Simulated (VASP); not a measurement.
# NbHO2 in VASP: notebook

The runs below take NbHO2 through single point, with PBE.

Program: VASP 6.6.1. These are calculated values, not measurements. Logs are shortened: lines on timing, memory, paths and dates and some standing lists are left out, and cuts for length are marked.

## Step 1: The cell of the first run

The cell holds a sheet with vacuum, 4 atoms: a = 3.007 Å, b = 3.007 Å, c = 30.410 Å, α = 90.00°, β = 90.00°, γ = 120.00°.

The cell was built by a generator and needn't be a form met in nature.

## Step 2: Single point, PBE (species swapped into a sheet of the NiHO2 type)

INCAR

```
SYSTEM = NbHO2
ALGO = Fast
DIPOL = 0.5 0.5 0.296
EDIFF = 1E-7
ENCUT = 520
GGA = PE
IDIPOL = 3
ISIF = 2
ISMEAR = 0
LASPH = .True.
LCHARG = .False.
LDIPOL = .True.
LREAL = .False.
LWAVE = .False.
NBANDS = 21
NELM = 60
PREC = Accurate
SIGMA = 0.1
```

KPOINTS

```
k-points
0
Gamma
  18 18 1
  0 0 0
```

POSCAR

```
NbHO2
1.0
    3.0066269817      0.0000002927      0.0000000000
   -1.5033137443      2.6038151995      0.0000000000
    0.0000000000      0.0000000000     30.4103401600
Nb H O
1 1 2
Direct
    0.3333333333      0.6666666667      0.2737466743
    0.0000000000      0.0000000000      0.3526082854
    0.6666666667      0.3333333333      0.2374303522
    0.0000000000      0.0000000000      0.3203287911
```

Potentials or basis: VASP PAW PBE potentials, release 64 (Nb_sv, H, O).

On the command line:

```sh
> cat potpaw_PBE.64/Nb_sv/POTCAR potpaw_PBE.64/H/POTCAR potpaw_PBE.64/O/POTCAR > POTCAR
> mpirun -np 1 vasp_std > vasp.out
```

OUTCAR:

```text
SYSTEM = NbHO2
   EDIFF = 1E-7
   ENCUT = 520
   GGA = PE
   ISIF = 2
   ISMEAR = 0
   LASPH = .True.
   LREAL = .False.
   NELM = 60
   PREC = Accurate

 ion  position               nearest neighbor table
   1  0.333  0.667  0.274-   3 2.06   3 2.06   3 2.06   4 2.24   4 2.24   4 2.24
   2  0.000  0.000  0.353-   4 0.98
   3  0.667  0.333  0.237-   1 2.06   1 2.06   1 2.06
   4  0.000  0.000  0.320-   2 0.98   1 2.24   1 2.24   1 2.24

  LATTYP: Found a hexagonal cell.
 ALAT       =     3.0066269817
 C/A-ratio  =    10.1144373230

  Lattice vectors:

 A1 = (   3.0066269817,   0.0000002927,   0.0000000000)
 A2 = (  -1.5033137443,   2.6038151995,   0.0000000000)
 A3 = (   0.0000000000,   0.0000000000,  30.4103401600)

Analysis of symmetry for initial positions (statically):
=====================================================================
 Subroutine PRICEL returns:
 Original cell was already a primitive cell.

 Routine SETGRP: Setting up the symmetry group for a
 hexagonal supercell.

 Subroutine GETGRP returns: Found  6 space group operations
 (whereof  6 operations were pure point group operations)
 out of a pool of 24 trial point group operations.

The static configuration has the point symmetry C_3v.

Analysis of symmetry for dynamics (positions and initial velocities):
=====================================================================
 Subroutine PRICEL returns:
 Original cell was already a primitive cell.

 Routine SETGRP: Setting up the symmetry group for a
 hexagonal supercell.

 Subroutine GETGRP returns: Found  6 space group operations
 (whereof  6 operations were pure point group operations)
 out of a pool of 24 trial point group operations.

The dynamic configuration has the point symmetry C_3v.

 Subroutine INISYM returns: Found  6 space group operations
 (whereof  6 operations are pure point group operations),
 and found     1 'primitive' translations

----------------------------------------------------------------------------------------

                                     Primitive cell

  volume of cell :     238.0735

  direct lattice vectors                    reciprocal lattice vectors
     3.006626982  0.000000293  0.000000000     0.332598606  0.192025938  0.000000000
    -1.503313744  2.603815200  0.000000000    -0.000000037  0.384051811  0.000000000
     0.000000000  0.000000000 30.410340160     0.000000000  0.000000000  0.032883552

  length of vectors
     3.006626982  3.006626982 30.410340160     0.384051811  0.384051811  0.032883552

  position of ions in fractional coordinates (direct lattice)
     0.333333333  0.666666667  0.273746674
     0.000000000  0.000000000  0.352608285
     0.666666667  0.333333333  0.237430352
     0.000000000  0.000000000  0.320328791

  ion indices of the primitive-cell ions
   primitive index   ion index
                 1           1
                 2           2
                 3           3
                 4           4

----------------------------------------------------------------------------------------

 KPOINTS: k-points

Automatic generation of k-mesh.
 Grid dimensions read from file:
 generate k-points for:   18   18    1

 Generating k-lattice:

  Cartesian coordinates                     Fractional coordinates (reciprocal lattice)
     0.018477700  0.010668108  0.000000000     0.055555556 -0.000000000  0.000000000
    -0.000000002  0.021336212  0.000000000     0.000000000  0.055555556  0.000000000
     0.000000000  0.000000000  0.032883552     0.000000000  0.000000000  1.000000000

  Length of vectors
     0.021336212  0.021336212  0.032883552

  Shift w.r.t. Gamma in fractional coordinates (k-lattice)
     0.000000000  0.000000000  0.000000000

 Subroutine IBZKPT returns following result:
 ===========================================

 Found     37 irreducible k-points:

 Following reciprocal coordinates:
            Coordinates               Weight
  0.000000  0.000000  0.000000      1.000000
  0.055556 -0.000000  0.000000      6.000000
  0.111111 -0.000000  0.000000      6.000000
  0.166667 -0.000000  0.000000      6.000000
  0.222222  0.000000  0.000000      6.000000
  0.277778  0.000000  0.000000      6.000000
[... 16 lines left out ...]
  0.333333  0.111111  0.000000     12.000000
  0.388889  0.111111  0.000000     12.000000
 [... further k-points ...]
   k-points           NKPTS =     37   k-points in BZ     NKDIM =     37   number of bands    NBANDS=     21
   number of dos      NEDOS =    301   number of ions     NIONS =      4
   total plane-waves  NPLWV = 138240
   dimension x,y,z NGX =    24 NGY =   24 NGZ =  240
   dimension x,y,z NGXF=    48 NGYF=   48 NGZF=  480
   ions per type =               1   1   2
   NGX,Y,Z   is equivalent  to a cutoff of  13.27, 13.27, 13.12 a.u.
   NGXF,Y,Z  is equivalent  to a cutoff of  26.54, 26.54, 26.24 a.u.
 SYSTEM =  NbHO2
   PREC   = accura    normal or accurate (medium, high low for compatibility)
   ISTART =      0    job   : 0-new  1-cont  2-samecut
   ICHARG =      2    charge: 1-file 2-atom 10-const
   ISPIN  =      1    spin polarized calculation?
   LNONCOLLINEAR =      F non collinear calculations
   LSORBIT =      F    spin-orbit coupling
   LASPH  =      T    aspherical Exc in radial PAW
   ENCUT  =  520.0 eV  38.22 Ry    6.18 a.u.   5.59  5.59 56.54*2*pi/ulx,y,z
   NELM   =     60;   NELMIN=  2; NELMDL= -5     # of ELM steps
   EDIFF  = 0.1E-06   stopping-criterion for ELM
   LREAL  =      F    real-space projection
   EDIFFG = 0.1E-05   stopping-criterion for IOM
   NSW    =      0    number of steps for IOM
   IBRION =     -1    ionic relax: 0-MD 1-quasi-New 2-CG
   NFREE  =      0    steps in history (QN), initial steepest desc. (CG)
   ISIF   =      2    stress and relaxation
   ISYM   =      2    0-nonsym 1-usesym 2-fastsym
   POTIM  = 0.5000    time-step for ionic-motion
   TEBEG  =    0.0;   TEEND  =   0.0 temperature during run
   PSTRESS=    0.0 pullay stress
   NELECT =      26.0000    total number of electrons
   NUPDOWN=      -1.0000    fix difference up-down
   EMIN   =  10.00;   EMAX   =-10.00  energy-range for DOS
   EFERMI =   0.00;   METHOD = LEGACY
   ISMEAR =     0;   SIGMA  =   0.10  broadening in eV -4-tet -1-fermi 0-gaus
   EFERMI_NEDOS =   21; number of points for ismear=-14 and -15
   IALGO  =     68    algorithm
   IMIX   =      4    mixing-type and parameters
     AMIX     =   0.40;   BMIX     =  1.00
     AMIX_MAG =   1.60;   BMIX_MAG =  1.00
  volume/ion in A,a.u.               =      59.52       401.65
  Fermi-wavevector in a.u.,A,eV,Ry     =   0.782520  1.478749  8.331364  0.612338
  Thomas-Fermi vector in A             =   1.886261
   LORBIT       =      0    0 simple, 1 ext, 2 COOP (PROOUT), +10 PAW based schemes
   GGA     = PE    functional components
   LHFCALC =     F    Hartree Fock is set to
   AEXX    =    0.0000 exact exchange contribution
   IVDW    =     0    specifies the selected vdW correction
   LEPSILON=     F    determine dielectric tensor
   LRPA    =     F    only Hartree local field effects (RPA)
 non-spin polarized calculation
 RMM-DIIS sequential band-by-band and
 Gauss-broadening in eV      SIGMA  =   0.10
  energy-cutoff  :      520.00
  volume of cell :      238.07
 maximum number of plane-waves:      6487
 NGX is ok and might be reduce to    24
   NGX = 11   NGY = 11   NGZ =113

 number of electron      26.0000008 magnetization

 dipolmoment           0.000000      0.000000     -0.147249 electrons x Angstroem

 Free energy of the ion-electron system (eV)
  ---------------------------------------------------
  ext. energy  EPLUGINS =         0.00000000
  ---------------------------------------------------
  free energy    TOTEN  =       -29.66459363 eV

  energy without entropy =      -29.66126020  energy(sigma->0) =      -29.66292691

 E-fermi :  -2.0284     XC(G=0):  -2.3551

 val. band max:       -2.1079326175   @ k =   0.3333   0.2778   0.0000
 cond. band min:      -1.9861821907   @ k =   0.0556   0.0556   0.0000
 fundamental gap:      0.1217504268
 Fermi energy:        -2.0283979628

 k-point     1 :       0.0000    0.0000    0.0000
  band No.  band energies     occupation
      1     -58.3562      2.00000
      2     -34.6280      2.00000
      3     -33.9700      2.00000
      4     -33.9700      2.00000
      5     -24.3450      2.00000
      6     -21.2888      2.00000
[... 13 lines left out ...]
     20       3.4848      0.00000
     21       3.9955      0.00000

 k-point     2 :       0.0556   -0.0000    0.0000
  band No.  band energies     occupation
      1     -58.3522      2.00000
      2     -34.6199      2.00000
      3     -34.0058      2.00000
      4     -33.9769      2.00000
      5     -24.3294      2.00000
      6     -21.2810      2.00000
[... 13 lines left out ...]
     20       1.8792      0.00000
     21       3.6057      0.00000

 k-point     3 :       0.1111   -0.0000    0.0000
  band No.  band energies     occupation
      1     -58.3408      2.00000
      2     -34.5967      2.00000
      3     -34.1073      2.00000
      4     -33.9967      2.00000
      5     -24.2864      2.00000
      6     -21.2586      2.00000
[... 13 lines left out ...]
     20       1.9657      0.00000
     21       3.8360      0.00000

 k-point     4 :       0.1667   -0.0000    0.0000
  band No.  band energies     occupation
      1     -58.3232      2.00000
      2     -34.5621      2.00000
      3     -34.2581      2.00000
      4     -34.0268      2.00000
      5     -24.2261      2.00000
      6     -21.2248      2.00000
[... 13 lines left out ...]
     20       2.0889      0.00000
     21       4.1891      0.00000

 k-point     5 :       0.2222    0.0000    0.0000
  band No.  band energies     occupation
      1     -58.3016      2.00000
      2     -34.5315      2.00000
      3     -34.4254      2.00000
      4     -34.0634      2.00000
      5     -24.1608      2.00000
      6     -21.1832      2.00000
[... 13 lines left out ...]
     20       2.2601      0.00000
     21       4.6954      0.00000

 k-point     6 :       0.2778    0.0000    0.0000
  band No.  band energies     occupation
      1     -58.2785      2.00000
      2     -34.6449      2.00000
      3     -34.4510      2.00000
      4     -34.1021      2.00000
      5     -24.1015      2.00000
      6     -21.1383      2.00000
[... 13 lines left out ...]
     20       3.7122      0.00000
     21       5.3029      0.00000

 k-point     7 :       0.3333    0.0000    0.0000
  band No.  band energies     occupation
      1     -58.2567      2.00000
      2     -34.8116      2.00000
      3     -34.4092      2.00000
      4     -34.1382      2.00000
      5     -24.0553      2.00000
      6     -21.0947      2.00000
[... 13 lines left out ...]
     20       4.3478      0.00000
     21       5.9788      0.00000
[... 291 lines left out ...]
      1     -58.2932      2.00000
      2     -34.5286      2.00000
      3     -34.4562      2.00000
      4     -34.1036      2.00000
      5     -24.1350      2.00000
      6     -21.1669      2.00000
[... 13 lines left out ...]
     20       3.3828      0.00000
     21       4.9499      0.00000

 k-point    21 :       0.2222    0.1111    0.0000
  band No.  band energies     occupation
      1     -58.2714      2.00000
      2     -34.6584      2.00000
      3     -34.4420      2.00000
      4     -34.1550      2.00000
      5     -24.0794      2.00000
      6     -21.1247      2.00000
[... 13 lines left out ...]
     20       4.1037      0.00000
     21       5.5370      0.00000

 k-point    22 :       0.2778    0.1111    0.0000
  band No.  band energies     occupation
      1     -58.2509      2.00000
      2     -34.8035      2.00000
      3     -34.4009      2.00000
      4     -34.2034      2.00000
      5     -24.0345      2.00000
      6     -21.0842      2.00000
[... 13 lines left out ...]
     20       4.7487      0.00000
     21       6.1741      0.00000

 k-point    23 :       0.3333    0.1111    0.0000
  band No.  band energies     occupation
      1     -58.2340      2.00000
      2     -34.9208      2.00000
      3     -34.3651      2.00000
      4     -34.2431      2.00000
      5     -24.0028      2.00000
      6     -21.0501      2.00000
[... 13 lines left out ...]
     20       5.4521      0.00000
     21       6.9253      0.00000

 k-point    24 :       0.3889    0.1111    0.0000
  band No.  band energies     occupation
      1     -58.2230      2.00000
      2     -34.9964      2.00000
      3     -34.3405      2.00000
      4     -34.2699      2.00000
      5     -23.9845      2.00000
      6     -21.0272      2.00000
[... 13 lines left out ...]
     20       6.0769      0.00000
     21       7.6610      0.00000

 [... further k-points ...]

------------------------ aborting loop because EDIFF is reached ----------------------------------------

 vacuum level on the upper side and lower side of the slab       (xc-potential included)        -1.682         1.665

  FORCE on cell =-STRESS in cart. coord.  units (eV):
  Direction    XX          YY          ZZ          XY          YZ          ZX
  --------------------------------------------------------------------------------------
  -------------------------------------------------------------------------------------
  Total       -0.0926337     -0.0926337     -0.0364389     -0.0000000      0.0000000     -0.0000000
  in kB       -0.6234023     -0.6234023     -0.2452252     -0.0000000      0.0000000     -0.0000000
  external PRESSURE =      -0.4973432 kB  Pullay stress =       0.0000000 kB

 VOLUME and BASIS-vectors are now :
 -----------------------------------------------------------------------------
  energy-cutoff  :      520.00
  volume of cell :      238.07
      direct lattice vectors                 reciprocal lattice vectors
     3.006626982  0.000000293  0.000000000     0.332598606  0.192025938  0.000000000
    -1.503313744  2.603815200  0.000000000    -0.000000037  0.384051811  0.000000000
     0.000000000  0.000000000 30.410340160     0.000000000  0.000000000  0.032883552

 POSITION                                       TOTAL-FORCE (eV/Angst)
 -----------------------------------------------------------------------------------
     -0.00000      1.73588      8.32473        -0.000000      0.000000      0.005951
      0.00000      0.00000     10.72294        -0.000000      0.000000      0.087163
      1.50331      0.86794      7.22034         0.000000     -0.000000      0.017472
      0.00000      0.00000      9.74131        -0.000000      0.000000     -0.110586
 -----------------------------------------------------------------------------------
    total drift:                                0.000000     -0.000000     -0.001411

  FREE ENERGIE OF THE ION-ELECTRON SYSTEM (eV)
  ---------------------------------------------------
  free  energy   TOTEN  =       -29.6645936300 eV

  energy  without entropy=      -29.6612601998  energy(sigma->0) =      -29.66292691

 vacuum level on the upper side and lower side of the slab         0.338         3.742
```

Run time: 25 min. Hardware: 1 thread of Intel Xeon Platinum 8375C at 2.90GHz (Ice Lake), shared host; peak memory 0.48 GiB.

Results:

```yaml
Free_energy: -29.6646 eV
Largest_force: 0.111 eV/Å
Band_gap_on_the_k_mesh: none (metal or under the smearing width)
```

Forces on the atoms (eV/Å):
```
Nb   0.000  0.000  0.006
H    0.000  0.000  0.087
O    0.000  0.000  0.017
O    0.000  0.000 -0.111
```

## Step 3: Single point, PBE (species swapped into a sheet of the NiHO2 type)

INCAR

```
PREC = Accurate
ENCUT = 520
EDIFF = 1E-7
ISMEAR = 0
SIGMA = 0.1
LREAL = False
LASPH = True
NELM = 100
ALGO = Fast
ISIF = 2
LWAVE = False
LCHARG = False
LDIPOL = True
IDIPOL = 3
DIPOL = 0.5 0.5 0.296
GGA = PE
NBANDS = 21
```

KPOINTS

```
regular mesh
0
Gamma
  18 18 1
```

POSCAR is that of step 2.

Potentials or basis: VASP PAW PBE potentials, release 64 (Nb_sv, H, O).

On the command line:

```sh
> cat potpaw_PBE.64/Nb_sv/POTCAR potpaw_PBE.64/H/POTCAR potpaw_PBE.64/O/POTCAR > POTCAR
> mpirun -np 1 vasp_std > vasp.out
```

Wall time 18 min (1 thread of Intel Xeon Platinum 8375C at 2.90GHz (Ice Lake), shared host); peak memory 0.47 GiB.

The run converged. Its results:

- Free energy: -29.6646 eV
- Largest force: 0.111 eV/Å
- Band gap on the k mesh: none (metal or under the smearing width)

Forces in eV/Å, atoms in the order of the input:
```
Nb   0.000  0.000  0.006
H    0.000  0.000  0.087
O    0.000  0.000  0.017
O    0.000  0.000 -0.111
```

Levels at points of the mesh, in eV from the Fermi level:
| k point | band 9 | band 10 | band 11 | band 12 | band 13 | band 14 | band 15 | band 16 | band 17 | band 18 |
| --- | --- | --- | --- | --- | --- | --- | --- | --- | --- | --- |
| (0.00, 0.00, 0.00) | -6.27 | -5.92 | -4.32 | -4.32 | -0.29 | 0.24 | 0.24 | 0.35 | 2.05 | 2.79 |
| (0.50, 0.00, 0.00) | -6.22 | -5.80 | -4.89 | -4.49 | -1.05 | 2.45 | 2.68 | 2.72 | 4.59 | 5.07 |
